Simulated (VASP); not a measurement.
Output of a VASP run:

OSZICAR:
```
       N       E                     dE             d eps       ncg     rms          rms(c)
DAV:   1     0.790261776601E+02    0.79026E+02   -0.83067E+03  3190   0.134E+03
DAV:   2    -0.223417030652E+02   -0.10137E+03   -0.97302E+02  3636   0.320E+02
DAV:   3    -0.256247659626E+02   -0.32831E+01   -0.32176E+01  4095   0.515E+01
DAV:   4    -0.256701565138E+02   -0.45391E-01   -0.45098E-01  3695   0.558E+00
DAV:   5    -0.256709661402E+02   -0.80963E-03   -0.80431E-03  4111   0.582E-01    0.255E+01
DAV:   6    -0.222681039980E+02    0.34029E+01   -0.16059E+01  3492   0.320E+01    0.989E+00
DAV:   7    -0.222161651417E+02    0.51939E-01   -0.31694E-01  3510   0.517E+00    0.596E+00
DAV:   8    -0.221922287104E+02    0.23936E-01   -0.64958E-02  3451   0.245E+00    0.391E-01
DAV:   9    -0.221909095935E+02    0.13191E-02   -0.10746E-02  3638   0.680E-01    0.190E-01
DAV:  10    -0.221907097808E+02    0.19981E-03   -0.16584E-03  3585   0.383E-01    0.293E-02
DAV:  11    -0.221906938326E+02    0.15948E-04   -0.51910E-05  3753   0.814E-02    0.183E-02
DAV:  12    -0.221906887859E+02    0.50467E-05   -0.87204E-06  3725   0.305E-02    0.805E-03
DAV:  13    -0.221906887229E+02    0.62993E-07   -0.30221E-07  3458   0.687E-03
   1 F= -.23115266E+02 E0= -.23115266E+02  d E =0.000000E+00
```

File OUTCAR:
```
------------------------ aborting loop because EDIFF is reached ----------------------------------------
 Edisp (eV)   -0.92458
  FORCE on cell =-STRESS in cart. coord.  units (eV):
  Direction    XX          YY          ZZ          XY          YZ          ZX
  --------------------------------------------------------------------------------------
  Total       0.00394     0.00394     0.00394     0.00000     0.00000     0.00000
  in kB       0.28687     0.28687     0.28687     0.00000     0.00000     0.00000
  external pressure =        0.29 kB  Pullay stress =        0.00 kB
  volume of cell :       21.99
      direct lattice vectors                 reciprocal lattice vectors
     0.000000000  2.223804840  2.223804840    -0.224839874  0.224839874  0.224839874
     2.223804840  0.000000000  2.223804840     0.224839874 -0.224839874  0.224839874
     2.223804840  2.223804840  0.000000000     0.224839874  0.224839874 -0.224839874
  FREE ENERGIE OF THE ION-ELECTRON SYSTEM (eV)
  ---------------------------------------------------
  free  energy   TOTEN  =       -23.1152657825 eV

  energy  without entropy=      -23.1152657825  energy(sigma->0) =      -23.11526578

 total charge

# of ion       s       p       d       tot
------------------------------------------
    1        0.303   6.277   2.397   8.976
    2        0.866   1.590   0.000   2.456
--------------------------------------------------
tot          1.169   7.866   2.397  11.432
```
(Selected blocks of OUTCAR.)

POSCAR:
```
TaC
1
   -0.0000000000     2.2238048402     2.2238048402
    2.2238048402     0.0000000000     2.2238048402
    2.2238048402     2.2238048402     0.0000000000
Ta C
1 1
Direct
  0.0000000000   0.0000000000   0.0000000000
  0.5000000000   0.5000000000   0.5000000000
```

Q: Write an INCAR and KPOINTS that could have produced this output.

A: One answer among several that fit: the input of the run itself, PBE GGA with D3 dispersion (Becke-Johnson damping), plane waves, VASP's PBE PAW potentials (set 64).

**INCAR**
```
SYSTEM = TaC
PREC = Accurate
ENCUT = 520
EDIFF = 1E-7
NELM = 100
ALGO = Normal
LREAL = .FALSE.
LASPH = .TRUE.
ISMEAR = -5
GGA = PE
IVDW = 12
LMAXMIX = 6
LWAVE = .FALSE.
LCHARG = .TRUE.
LORBIT = 11
NEDOS = 601
ISIF = 2
```

File KPOINTS:
```
Automatic mesh
0
Gamma
16 16 16
0 0 0
```

POTCAR, in this order: Ta_pv C (PBE.64 set). Program: vasp_std.

For a metal the tetrahedron method with Blöchl corrections gives inexact stress and forces.

The compound is TaC in the rock salt structure. It was relaxed first. The electron count is odd and the run is not spin-polarised, which forces a metal.
